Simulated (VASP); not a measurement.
These are PW91 GGA, VASP's PBE PAW potentials (set 64) (plane waves; VASP) values and carry that method's errors.

VASP ran on this input.

**KPOINTS**
```
Automatic mesh
0
gamma
  11 11 5
0 0 0
```

**POSCAR**
```
TiSe2
1.0
  1.7729434187  -3.0708281509   0.0000000000
  1.7729434187   3.0708281509   0.0000000000
  0.0000000000   0.0000000000   6.7533624804
Ti Se
1 2
Cartesian
  0.0000000000   0.0000000000   6.7533624804
  1.7729434187   1.0236114309   1.5455746345
  1.7729434187  -1.0236114309   5.2077878459
```

INCAR:
```
! general
SYSTEM  = TiSe2
PREC    = Accurate
ENCUT   = 520
LREAL   = .False.
LASPH   = .True.   ! aspherical one-centre terms

! electronic loop
EDIFF   = 1E-7
NELM    = 100
ALGO    = Normal   ! blocked Davidson
LMAXMIX = 4

! smearing
ISMEAR  = -5   ! tetrahedra, Bloechl

! functional
GGA     = 91   ! PW91

! ions
ISIF    = 2   ! forces and stress, cell fixed

! output
LWAVE   = .False.
LCHARG  = .True.
LORBIT  = 11   ! lm-projected
NEDOS   = 601   ! DOS grid

! other
LEFG    = .True.
```

POTCAR, in this order: Ti_sv Se (PBE.64 set). Program: vasp_std.

Without a dispersion term in the relaxation, distances and binding between the weakly bound layers, chains or molecules are unreliable, and so is what depends on them. For a metal the tetrahedron method with Blöchl corrections gives inexact stress and forces.

Task: Predict the energy per atom (σ→0), band gap (on the k-mesh).

Result: 
```json
{
 "energy per atom (σ→0)": "-6.083 eV/atom",
 "band gap (on the k-mesh)": "none (metal, semimetal or under 0.01 eV)"
}
```

**OSZICAR**
```
...
DAV:  14    -0.182486176206E+02    0.40342E-04   -0.15545E-04  3208   0.628E-02    0.118E-02
DAV:  15    -0.182486285995E+02   -0.10979E-04   -0.67586E-06  2480   0.209E-02    0.551E-03
DAV:  16    -0.182486318867E+02   -0.32872E-05   -0.10052E-06  2472   0.603E-03    0.287E-03
DAV:  17    -0.182486363645E+02   -0.44777E-05   -0.13226E-06  2368   0.650E-03    0.937E-04
DAV:  18    -0.182486356086E+02    0.75587E-06   -0.47867E-08  1192   0.192E-03    0.443E-04
DAV:  19    -0.182486352353E+02    0.37332E-06   -0.11614E-08  1192   0.698E-04    0.176E-04
DAV:  20    -0.182486352091E+02    0.26151E-07   -0.22934E-09  1120   0.345E-04
   1 F= -.18248635E+02 E0= -.18248635E+02  d E =0.000000E+00
```

The compound is TiSe2 in the 1T layered structure. It was relaxed first, which changed the volume by +13 %.
